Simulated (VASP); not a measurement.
A convergence study with VASP on MgSe (rock salt): one setting is varied, all else stays as given below, so the limit is that of these other settings. The cell's lengths are 1 % over those of the tabulated start and one atom is moved, so it is off equilibrium.

```
MgSe
1.0
    0.00000     2.75730     2.75730
    2.75730     0.00000     2.75730
    2.75730     2.75730     0.00000
Mg Se
1 1
Direct
  0.00000   0.00000   0.00000
  0.48901   0.51099   0.51099
```

Method: PBE GGA, VASP's PBE PAW potentials (set 64) (plane waves; VASP). The tightest run used: 1000 eV cut-off, 9×9×9 Γ-centred mesh, Gaussian smearing of 0.050 eV, potentials Mg Se.

Gaps are read on the run's mesh, which can miss a band edge.

```json
[
 {"setting": "ENCUT = 150", "E (eV/atom)": "-3.7200", "pressure (GPa)": "-3.69", "largest force (eV/Å)": "0.119", "gap on the mesh (eV)": "1.835", "plane waves": "182"},
 {"setting": "ENCUT = 200", "E (eV/atom)": "-3.7394", "pressure (GPa)": "-0.95", "largest force (eV/Å)": "0.126", "gap on the mesh (eV)": "1.872", "plane waves": "283"},
 {"setting": "ENCUT = 250", "E (eV/atom)": "-3.7420", "pressure (GPa)": "-0.35", "largest force (eV/Å)": "0.123", "gap on the mesh (eV)": "1.873", "plane waves": "385"}
]
```

Task: These are the cheaper rows. Estimate the results at ENCUT = 1000, and how far the last row shown lies from them.

Result: 
```csv
quantity,tightest run,last row shown is off by
E (eV/atom),-3.7435,0.0015
pressure (GPa),-0.25,-0.10
largest force (eV/Å),0.123,0.000
gap on the mesh (eV),1.872,0.001
```

Left out are rungs that failed or repeat a setting and relaxations that didn't move; long series are thinned to 24 rows.

The compound is MgSe in the rock salt structure. The cell was not relaxed at this level, it is distorted from the ideal structure.
